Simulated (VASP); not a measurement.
Calculation: PBE GGA, VASP's PBE PAW potentials (set 64) (plane waves; VASP).

The input files of a VASP run:

KPOINTS:
```
Automatic mesh
0
Gamma
1 1 1
0 0 0
```

### POSCAR
```
C62Si
1
    7.1465551589    -0.0000000000    -0.0000000000
   -0.0000000000     7.1465551589     0.0000000000
    0.0000000000     0.0000000000     7.1465551589
C Si
62 1
Direct
  0.5000000000   0.0000000000   0.0000000000
  0.6181040000   0.1223330000   0.1314140000
  0.7501840000   0.2474530000   0.0005490000
  0.8710930000   0.3792960000   0.1227890000
  0.7505450000  -0.0069260000   0.2524270000
  0.8709350000   0.1310630000   0.3732370000
  0.0000000000   0.0000000000   0.0000000000
  0.1250000000   0.1250000000   0.1250000000
  0.2500000000   0.2500000000   0.0000000000
  0.3772010000   0.3705430000   0.1225060000
  0.5054320000   0.4941600000   0.0034560000
  0.6188650000   0.6282450000   0.1283990000
  0.7500000000   0.7500000000   0.0000000000
  0.8750000000   0.8750000000   0.1250000000
  0.2500000000   0.0000000000   0.2500000000
  0.3819920000   0.1220270000   0.3744640000
  0.5032980000   0.2562190000   0.2454500000
  0.7459690000   0.4948480000   0.2459160000
  0.8819480000   0.6214490000   0.3695340000
  0.5000330000  -0.0006150000   0.5032870000
  0.6266950000   0.1266970000   0.6200960000
  0.7505370000   0.2446780000   0.4951360000
  0.8743020000   0.3740060000   0.6282750000
  0.7500000000   0.0000000000   0.7500000000
  0.8750000000   0.1250000000   0.8750000000
  0.0000000000   0.5000000000   0.0000000000
  0.1250000000   0.6250000000   0.1250000000
  0.2500000000   0.7500000000   0.0000000000
  0.3750000000   0.8750000000   0.1250000000
  0.0000000000   0.2500000000   0.2500000000
  0.1250000000   0.3750000000   0.3750000000
  0.2479550000   0.4991470000   0.2538620000
  0.3768040000   0.6193650000   0.3771250000
  0.5065690000   0.7463130000   0.2484960000
  0.6250000000   0.8750000000   0.3750000000
  0.0000000000   0.0000000000   0.5000000000
  0.1250000000   0.1250000000   0.6250000000
  0.2559670000   0.2472270000   0.4996370000
  0.3783690000   0.3771120000   0.6217430000
  0.6190600000   0.6208830000   0.6304430000
  0.7487760000   0.7458580000   0.4978540000
  0.8750000000   0.8750000000   0.6250000000
  0.2500000000   0.0000000000   0.7500000000
  0.3750000000   0.1250000000   0.8750000000
  0.4996410000   0.2451280000   0.7507310000
  0.6250000000   0.3750000000   0.8750000000
  0.7564210000   0.4957340000   0.7502330000
  0.8750000000   0.6250000000   0.8750000000
  0.0000000000   0.7500000000   0.2500000000
  0.1250000000   0.8750000000   0.3750000000
  0.0000000000   0.5000000000   0.5000000000
  0.1250000000   0.6250000000   0.6250000000
  0.2500000000   0.7500000000   0.5000000000
  0.3750000000   0.8750000000   0.6250000000
  0.0000000000   0.2500000000   0.7500000000
  0.1250000000   0.3750000000   0.8750000000
  0.2500000000   0.5000000000   0.7500000000
  0.3750000000   0.6250000000   0.8750000000
  0.5000000000   0.7500000000   0.7500000000
  0.6250000000   0.8750000000   0.8750000000
  0.0000000000   0.7500000000   0.7500000000
  0.1250000000   0.8750000000   0.8750000000
  0.4984480000   0.5056800000   0.5032360000
```

INCAR:
```
# general
SYSTEM  = C62Si
PREC    = Normal
ENCUT   = 400
LREAL   = Auto
LASPH   = .True.
ISYM    = 0
NELECT  = 254.0

# electronic loop
EDIFF   = 1E-5
NELM    = 100
NELMIN  = 4
ALGO    = Fast

# smearing
ISMEAR  = 0
SIGMA   = 0.05

# functional
GGA     = PE

# spin
ISPIN   = 2
MAGMOM  = 63*0.0317
NUPDOWN = 2

# ions
IBRION  = 2
NSW     = 70
ISIF    = 2
EDIFFG  = -0.03

# output
LWAVE   = .True.
LCHARG  = .False.
LORBIT  = 10
```

POTCAR, in this order: C Si (PBE.64 set). Program: vasp_gam.

The moment is held at 2 μB by NUPDOWN, which gives an excited spin state: the highest filled spin-up level lies above the lowest empty spin-down level. The cell is charged, with a uniform compensating background. The supercell is sampled at Γ alone, which is coarse: total energies, pressure and levels can be off, energies of defects by several tenths of an eV.

Problem. Estimate the energy per atom (σ→0).

Solution. 
```
Property                       Result
---------------------  --------------
energy per atom (σ→0)  -8.482 eV/atom
```

**OSZICAR**
```
...
  25 F= -.53435543E+03 E0= -.53434615E+03  d E =-.105474E-02  mag=     2.0000
       N       E                     dE             d eps       ncg     rms          rms(c)
DAV:   1    -0.534355736230E+03   -0.30714E-03   -0.35867E-02   672   0.535E-01    0.634E-02
RMM:   2    -0.534355739473E+03   -0.32432E-05   -0.67420E-04   640   0.685E-02    0.293E-02
RMM:   3    -0.534355768697E+03   -0.29224E-04   -0.15326E-04   651   0.283E-02    0.406E-02
RMM:   4    -0.534355754708E+03    0.13989E-04   -0.33199E-05   432   0.123E-02    0.145E-02
RMM:   5    -0.534355755142E+03   -0.43350E-06   -0.20701E-05   410   0.902E-03
  26 F= -.53435576E+03 E0= -.53434660E+03  d E =-.327136E-03  mag=     2.0000
```

The cell is a supercell with a defect, built from C (diamond): Si_C-vac_C, charge -2.
